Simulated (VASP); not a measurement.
# K2Pt (Fm-3m) in VASP: a series of runs

Runs on K2Pt. Level: PBEsol. Tasks: single point.

Everything below comes from runs of VASP 6.6.1. Logs are shortened: lines on timing, memory, paths and dates and some standing lists are left out, and cuts for length are marked.

### Step 1. The cell of the first run

The structure is cubic, space group Fm-3m (No. 225). The conventional cell has a = 6.003 Å, b = 6.003 Å, c = 6.003 Å, α = 90.00°, β = 90.00°, γ = 90.00°. K (site symmetry -43m) has 4 Pt at 2.60 Å and 6 K at 3.00 Å within 3.4 Å. Within 3.4 Å of Pt (site symmetry m-3m) lie 8 K at 2.60 Å.

### Step 2. Single point, PBEsol (18.02 Å³/atom)

The input, INCAR:

```
ALGO = Normal
EDIFF = 1E-6
ENCUT = 520
GGA = PS
ISIF = 2
ISMEAR = -1
LASPH = T
LCHARG = F
LREAL = F
LWAVE = F
NBANDS = 21
NELM = 80
PREC = Accurate
SIGMA = 0.03
```

The input, KPOINTS:

```
k-points
0
Gamma
  7 7 7
```

The input, POSCAR:

```
K2Pt
1.0
    0.0000000000      3.0013492832      3.0013492832
    3.0013492832      0.0000000000      3.0013492832
    3.0013492832      3.0013492832      0.0000000000
K Pt
2 1
Direct
    0.7500000000      0.7500000000      0.7500000000
    0.2500000000      0.2500000000      0.2500000000
    0.0000000000      0.0000000000      0.0000000000
```

Potentials or basis: VASP PAW PBE potentials, release 64 (K_sv, Pt).

Run with:

```console
$ cat potpaw_PBE.64/K_sv/POTCAR potpaw_PBE.64/Pt/POTCAR > POTCAR
$ mpirun -np 1 vasp_std > vasp.out
```

OUTCAR:

```text
EDIFF = 1E-6
   ENCUT = 520
   GGA = PS
   ISIF = 2
   ISMEAR = -1
   LASPH = T
   LREAL = F
   NELM = 80
   PREC = Accurate

 ion  position               nearest neighbor table
   1  0.750  0.750  0.750-   3 2.60   3 2.60   3 2.60   3 2.60   2 3.00   2 3.00   2 3.00   2 3.00
                             2 3.00   2 3.00
   2  0.250  0.250  0.250-   3 2.60   3 2.60   3 2.60   3 2.60   1 3.00   1 3.00   1 3.00   1 3.00
                             1 3.00   1 3.00
   3  0.000  0.000  0.000-   1 2.60   2 2.60   1 2.60   1 2.60   1 2.60   2 2.60   2 2.60   2 2.60

  LATTYP: Found a face centered cubic cell.
 ALAT       =     6.0026985664

  Lattice vectors:

 A1 = (   0.0000000000,   3.0013492832,   3.0013492832)
 A2 = (   3.0013492832,   0.0000000000,   3.0013492832)
 A3 = (   3.0013492832,   3.0013492832,   0.0000000000)

Analysis of symmetry for initial positions (statically):
=====================================================================
 Subroutine PRICEL returns:
 Original cell was already a primitive cell.

 Routine SETGRP: Setting up the symmetry group for a
 face centered cubic supercell.

 Subroutine GETGRP returns: Found 48 space group operations
 (whereof 48 operations were pure point group operations)
 out of a pool of 48 trial point group operations.

The static configuration has the point symmetry O_h .

Analysis of symmetry for dynamics (positions and initial velocities):
=====================================================================
 Subroutine PRICEL returns:
 Original cell was already a primitive cell.

 Routine SETGRP: Setting up the symmetry group for a
 face centered cubic supercell.

 Subroutine GETGRP returns: Found 48 space group operations
 (whereof 48 operations were pure point group operations)
 out of a pool of 48 trial point group operations.

The dynamic configuration has the point symmetry O_h .

 Subroutine INISYM returns: Found 48 space group operations
 (whereof 48 operations are pure point group operations),
 and found     1 'primitive' translations

----------------------------------------------------------------------------------------

                                     Primitive cell

  volume of cell :      54.0729

  direct lattice vectors                    reciprocal lattice vectors
     0.000000000  3.001349283  3.001349283    -0.166591740  0.166591740  0.166591740
     3.001349283  0.000000000  3.001349283     0.166591740 -0.166591740  0.166591740
     3.001349283  3.001349283  0.000000000     0.166591740  0.166591740 -0.166591740

  length of vectors
     4.244548862  4.244548862  4.244548862     0.288545358  0.288545358  0.288545358

  position of ions in fractional coordinates (direct lattice)
     0.750000000  0.750000000  0.750000000
     0.250000000  0.250000000  0.250000000
     0.000000000  0.000000000  0.000000000

  ion indices of the primitive-cell ions
   primitive index   ion index
                 1           1
                 2           2
                 3           3

----------------------------------------------------------------------------------------

 KPOINTS: k-points

Automatic generation of k-mesh.
 Grid dimensions read from file:
 generate k-points for:    7    7    7

 Generating k-lattice:

  Cartesian coordinates                     Fractional coordinates (reciprocal lattice)
    -0.023798820  0.023798820  0.023798820     0.142857143  0.000000000  0.000000000
     0.023798820 -0.023798820  0.023798820     0.000000000  0.142857143  0.000000000
     0.023798820  0.023798820 -0.023798820     0.000000000  0.000000000  0.142857143

  Length of vectors
     0.041220765  0.041220765  0.041220765

  Shift w.r.t. Gamma in fractional coordinates (k-lattice)
     0.000000000  0.000000000  0.000000000

 Subroutine IBZKPT returns following result:
 ===========================================

 Found     20 irreducible k-points:

 Following reciprocal coordinates:
            Coordinates               Weight
  0.000000  0.000000  0.000000      1.000000
  0.142857  0.000000  0.000000      8.000000
  0.285714  0.000000  0.000000      8.000000
  0.428571  0.000000  0.000000      8.000000
  0.142857  0.142857  0.000000      6.000000
  0.285714  0.142857  0.000000     24.000000
[... 12 lines left out ...]
 -0.428571  0.428571  0.142857     24.000000
 -0.285714  0.428571  0.142857     24.000000
   k-points           NKPTS =     20   k-points in BZ     NKDIM =     20   number of bands    NBANDS=     21
   number of dos      NEDOS =    301   number of ions     NIONS =      3
   total plane-waves  NPLWV =  32768
   dimension x,y,z NGX =    32 NGY =   32 NGZ =   32
   dimension x,y,z NGXF=    64 NGYF=   64 NGZF=   64
   ions per type =               2   1
   NGX,Y,Z   is equivalent  to a cutoff of  12.53, 12.53, 12.53 a.u.
   NGXF,Y,Z  is equivalent  to a cutoff of  25.07, 25.07, 25.07 a.u.
 SYSTEM =  unknown system
   PREC   = accura    normal or accurate (medium, high low for compatibility)
   ISTART =      0    job   : 0-new  1-cont  2-samecut
   ICHARG =      2    charge: 1-file 2-atom 10-const
   ISPIN  =      1    spin polarized calculation?
   LNONCOLLINEAR =      F non collinear calculations
   LSORBIT =      F    spin-orbit coupling
   LASPH  =      T    aspherical Exc in radial PAW
   ENCUT  =  520.0 eV  38.22 Ry    6.18 a.u.   7.89  7.89  7.89*2*pi/ulx,y,z
   NELM   =     80;   NELMIN=  2; NELMDL= -5     # of ELM steps
   EDIFF  = 0.1E-05   stopping-criterion for ELM
   LREAL  =      F    real-space projection
   EDIFFG = 0.1E-04   stopping-criterion for IOM
   NSW    =      0    number of steps for IOM
   IBRION =     -1    ionic relax: 0-MD 1-quasi-New 2-CG
   NFREE  =      0    steps in history (QN), initial steepest desc. (CG)
   ISIF   =      2    stress and relaxation
   ISYM   =      2    0-nonsym 1-usesym 2-fastsym
   POTIM  = 0.5000    time-step for ionic-motion
   TEBEG  =    0.0;   TEEND  =   0.0 temperature during run
   PSTRESS=    0.0 pullay stress
   NELECT =      28.0000    total number of electrons
   NUPDOWN=      -1.0000    fix difference up-down
   EMIN   =  10.00;   EMAX   =-10.00  energy-range for DOS
   EFERMI =   0.00;   METHOD = LEGACY
   ISMEAR =    -1;   SIGMA  =   0.03  broadening in eV -4-tet -1-fermi 0-gaus
   EFERMI_NEDOS =   21; number of points for ismear=-14 and -15
   IALGO  =     38    algorithm
   IMIX   =      4    mixing-type and parameters
     AMIX     =   0.40;   BMIX     =  1.00
     AMIX_MAG =   1.60;   BMIX_MAG =  1.00
  volume/ion in A,a.u.               =      18.02       121.63
  Fermi-wavevector in a.u.,A,eV,Ry     =   1.314622  2.484276 23.514018  1.728232
  Thomas-Fermi vector in A             =   2.444862
   LORBIT       =      0    0 simple, 1 ext, 2 COOP (PROOUT), +10 PAW based schemes
   GGA     = PS    functional components
   LHFCALC =     F    Hartree Fock is set to
   AEXX    =    0.0000 exact exchange contribution
   IVDW    =     0    specifies the selected vdW correction
   LEPSILON=     F    determine dielectric tensor
   LRPA    =     F    only Hartree local field effects (RPA)
 non-spin polarized calculation
  energy-cutoff  :      520.00
  volume of cell :       54.07
 maximum number of plane-waves:      1468
   NGX = 15   NGY = 15   NGZ = 15

 number of electron      28.0000003 magnetization

 Free energy of the ion-electron system (eV)
  ---------------------------------------------------
  ext. energy  EPLUGINS =         0.00000000
  ---------------------------------------------------
  free energy    TOTEN  =        -4.45459881 eV

  energy without entropy =       -4.45459881  energy(sigma->0) =       -4.45459881

 E-fermi :   5.5798     XC(G=0): -10.9908

 val. band max:        4.9479052945   @ k =  -0.4286   0.4286   0.0000
 cond. band min:       6.2468949613   @ k =   0.2857   0.2857   0.0000
 fundamental gap:      1.2989896668
 Fermi energy:         5.5798329859

 k-point     1 :       0.0000    0.0000    0.0000
  band No.  band energies     occupation
      1     -25.2129      2.00000
      2     -24.3923      2.00000
      3      -9.3944      2.00000
      4      -9.3944      2.00000
      5      -9.3944      2.00000
      6      -7.9202      2.00000
[... 13 lines left out ...]
     20      12.6802      0.00000
     21      16.6944      0.00000

 k-point     2 :       0.1429    0.0000    0.0000
  band No.  band energies     occupation
      1     -25.1672      2.00000
      2     -24.4332      2.00000
      3      -9.3318      2.00000
      4      -9.3318      2.00000
      5      -9.3089      2.00000
      6      -8.1027      2.00000
[... 13 lines left out ...]
     20      13.7649      0.00000
     21      15.2836      0.00000

 k-point     3 :       0.2857    0.0000    0.0000
  band No.  band energies     occupation
      1     -25.0442      2.00000
      2     -24.5444      2.00000
      3      -9.1565      2.00000
      4      -9.1565      2.00000
      5      -9.1216      2.00000
      6      -8.4773      2.00000
[... 13 lines left out ...]
     20      13.4059      0.00000
     21      14.4452      0.00000

 k-point     4 :       0.4286    0.0000    0.0000
  band No.  band energies     occupation
      1     -24.8785      2.00000
      2     -24.6997      2.00000
      3      -8.9917      2.00000
      4      -8.9116      2.00000
      5      -8.9116      2.00000
      6      -8.7342      2.00000
[... 13 lines left out ...]
     20      12.5347      0.00000
     21      13.0227      0.00000

 k-point     5 :       0.1429    0.1429    0.0000
  band No.  band energies     occupation
      1     -25.1538      2.00000
      2     -24.4442      2.00000
      3      -9.4067      2.00000
      4      -9.4067      2.00000
      5      -9.0887      2.00000
      6      -8.4039      2.00000
[... 13 lines left out ...]
     20      14.1149      0.00000
     21      15.2697      0.00000
[... 286 lines left out ...]
     20      12.9529      0.00000
     21      13.1075      0.00000

 k-point    18 :      -0.4286    0.2857    0.1429
  band No.  band energies     occupation
      1     -24.8444      2.00000
      2     -24.7167      2.00000
      3      -9.6271      2.00000
      4      -9.4826      2.00000
      5      -8.8771      2.00000
      6      -8.5681      2.00000
[... 13 lines left out ...]
     20      12.0555      0.00000
     21      12.7910      0.00000

 k-point    19 :      -0.4286    0.4286    0.1429
  band No.  band energies     occupation
      1     -24.8601      2.00000
      2     -24.6903      2.00000
      3      -9.9138      2.00000
      4      -9.5519      2.00000
      5      -9.1709      2.00000
      6      -8.2073      2.00000
[... 13 lines left out ...]
     20      12.1863      0.00000
     21      12.9971      0.00000

 k-point    20 :      -0.2857    0.4286    0.1429
  band No.  band energies     occupation
      1     -24.7878      2.00000
      2     -24.7627      2.00000
      3      -9.8757      2.00000
      4      -9.5995      2.00000
      5      -8.8954      2.00000
      6      -8.5210      2.00000
[... 13 lines left out ...]
     20      11.7142      0.00000
     21      13.0880      0.00000

------------------------ aborting loop because EDIFF is reached ----------------------------------------

  FORCE on cell =-STRESS in cart. coord.  units (eV):
  Direction    XX          YY          ZZ          XY          YZ          ZX
  --------------------------------------------------------------------------------------
  -------------------------------------------------------------------------------------
  Total       17.1139756     17.1139756     17.1139756      0.0000000      0.0000000      0.0000000
  in kB      507.0862984    507.0862984    507.0862984      0.0000000      0.0000000      0.0000000
  external PRESSURE =     507.0862984 kB  Pullay stress =       0.0000000 kB

 VOLUME and BASIS-vectors are now :
 -----------------------------------------------------------------------------
  energy-cutoff  :      520.00
  volume of cell :       54.07
      direct lattice vectors                 reciprocal lattice vectors
     0.000000000  3.001349283  3.001349283    -0.166591740  0.166591740  0.166591740
     3.001349283  0.000000000  3.001349283     0.166591740 -0.166591740  0.166591740
     3.001349283  3.001349283  0.000000000     0.166591740  0.166591740 -0.166591740

 POSITION                                       TOTAL-FORCE (eV/Angst)
 -----------------------------------------------------------------------------------
      4.50202      4.50202      4.50202         0.000000      0.000000      0.000000
      1.50067      1.50067      1.50067        -0.000000     -0.000000     -0.000000
      0.00000      0.00000      0.00000         0.000000      0.000000      0.000000
 -----------------------------------------------------------------------------------
    total drift:                                0.000000     -0.000000      0.000000

  FREE ENERGIE OF THE ION-ELECTRON SYSTEM (eV)
  ---------------------------------------------------
  free  energy   TOTEN  =        -4.4545988143 eV

  energy  without entropy=       -4.4545988142  energy(sigma->0) =       -4.45459881
```

Run time: 20 s. Hardware: 1 thread of Intel Xeon Platinum 8259CL at 2.50GHz (Skylake/Cascade Lake), shared host; peak memory 0.18 GiB.

What came out:

* Free energy: -4.4546 eV
* Pressure: 50.7 GPa
* Band gap on the k mesh: 1.30 eV (least direct gap 1.70 eV)

Levels at points of the mesh, in eV from the valence-band top:
```csv
k point,band 10,band 11,band 12,band 13,band 14,band 15,band 16,band 17,band 18,band 19
"(0.00, 0.00, 0.00)",-2.76,-2.76,-1.13,-1.13,-1.13,2.34,2.34,2.34,6.34,6.34
```

Caveat: the cell stands under pressure; the PAW data sets were made with another functional, which shifts forces and pressure a little; spin-orbit coupling is left out, which moves the levels of the heavy elements; an odd mesh through Γ misses points on the zone boundary, where band edges can lie.

[end of part 1 of 2]
